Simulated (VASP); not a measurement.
Output of a VASP run:

### OSZICAR
```
       N       E                     dE             d eps       ncg     rms          rms(c)
DAV:   1     0.141784542794E+03    0.14178E+03   -0.10514E+04   448   0.146E+03
DAV:   2     0.100126032086E+01   -0.14078E+03   -0.13893E+03   490   0.366E+02
DAV:   3    -0.107351878090E+02   -0.11736E+02   -0.11682E+02   586   0.101E+02
DAV:   4    -0.109342872003E+02   -0.19910E+00   -0.19900E+00   520   0.146E+01
DAV:   5    -0.109387638227E+02   -0.44766E-02   -0.44764E-02   588   0.217E+00    0.361E+00
DAV:   6    -0.100982754190E+02    0.84049E+00   -0.19046E+00   482   0.643E+00    0.284E+00
DAV:   7    -0.100443051567E+02    0.53970E-01   -0.22830E-01   508   0.244E+00    0.193E+00
DAV:   8    -0.100508069045E+02   -0.65017E-02   -0.18366E-02   490   0.132E+00    0.654E-01
DAV:   9    -0.100506333001E+02    0.17360E-03   -0.34632E-04   550   0.163E-01    0.555E-01
DAV:  10    -0.100522325389E+02   -0.15992E-02   -0.68053E-03   448   0.530E-01    0.309E-01
DAV:  11    -0.100521021751E+02    0.13036E-03   -0.20806E-04   556   0.117E-01    0.192E-01
DAV:  12    -0.100520897013E+02    0.12474E-04   -0.97539E-05   462   0.808E-02    0.268E-02
DAV:  13    -0.100520866413E+02    0.30599E-05   -0.65947E-05   484   0.573E-02    0.195E-02
DAV:  14    -0.100520866199E+02    0.21427E-07   -0.21432E-06   508   0.117E-02    0.101E-02
DAV:  15    -0.100520865454E+02    0.74510E-07   -0.11590E-06   506   0.566E-03    0.482E-03
DAV:  16    -0.100520865292E+02    0.16199E-07   -0.64055E-08   368   0.134E-03
   1 F= -.10052087E+02 E0= -.10052087E+02  d E =-.161901E-13
```

File OUTCAR:
```
------------------------ aborting loop because EDIFF is reached ----------------------------------------
  FORCE on cell =-STRESS in cart. coord.  units (eV):
  Direction    XX          YY          ZZ          XY          YZ          ZX
  --------------------------------------------------------------------------------------
  Total       -0.2992945     -0.2992945     -0.2992945      0.0000000      0.0000000      0.0000000
  in kB       -6.5970234     -6.5970234     -6.5970234      0.0000000      0.0000000      0.0000000
  external PRESSURE =      -6.5970234 kB  Pullay stress =       0.0000000 kB
  volume of cell :       72.69
      direct lattice vectors                 reciprocal lattice vectors
     0.000000000  3.312407606  3.312407606    -0.150947607  0.150947607  0.150947607
     3.312407606  0.000000000  3.312407606     0.150947607 -0.150947607  0.150947607
     3.312407606  3.312407606  0.000000000     0.150947607  0.150947607 -0.150947607
 POSITION                                       TOTAL-FORCE (eV/Angst)
 -----------------------------------------------------------------------------------
      1.65620      1.65620      1.65620         0.000000      0.000000     -0.000000
      4.96861      4.96861      4.96861        -0.000000     -0.000000      0.000000
      0.00000      0.00000      0.00000         0.000000      0.000000      0.000000
 -----------------------------------------------------------------------------------
    total drift:                                0.000000      0.000000      0.000000
  FREE ENERGIE OF THE ION-ELECTRON SYSTEM (eV)
  ---------------------------------------------------
  free  energy   TOTEN  =       -10.0520865292 eV

  energy  without entropy=      -10.0520865292  energy(sigma->0) =      -10.05208653
```
(Selected blocks of OUTCAR.)

POSCAR:
```
Na2S
1
    0.0000000000     3.3124076065     3.3124076065
    3.3124076065     0.0000000000     3.3124076065
    3.3124076065     3.3124076065     0.0000000000
Na S
2 1
Direct
  0.2500000000   0.2500000000   0.2500000000
  0.7500000000   0.7500000000   0.7500000000
  0.0000000000   0.0000000000   0.0000000000
```

Task: Reconstruct the remaining input files.

Result: Several could match; the one computed here: the input of the run itself, PW91 GGA, plane waves, VASP's PBE PAW potentials (set 64).

KPOINTS:
```
Automatic mesh
0
Gamma
6 6 6
0 0 0
```

INCAR:
```
SYSTEM  =  Na2S
PREC  =  Accurate; ENCUT  =  520; LREAL  =  .FALSE.
LASPH  =  .TRUE.
EDIFF  =  1E-7; NELM  =  100; ALGO  =  Normal
ISMEAR  =  0; SIGMA  =  0.05
GGA  =  91
ISIF  =  2
LWAVE  =  .FALSE.; LCHARG  =  .FALSE.
```

POTCAR, in this order: Na_pv S (PBE.64 set). Program: vasp_std.

The compound is Na2S in the antifluorite structure. This cell is one point of a volume scan, at 1.03 of the reference volume.
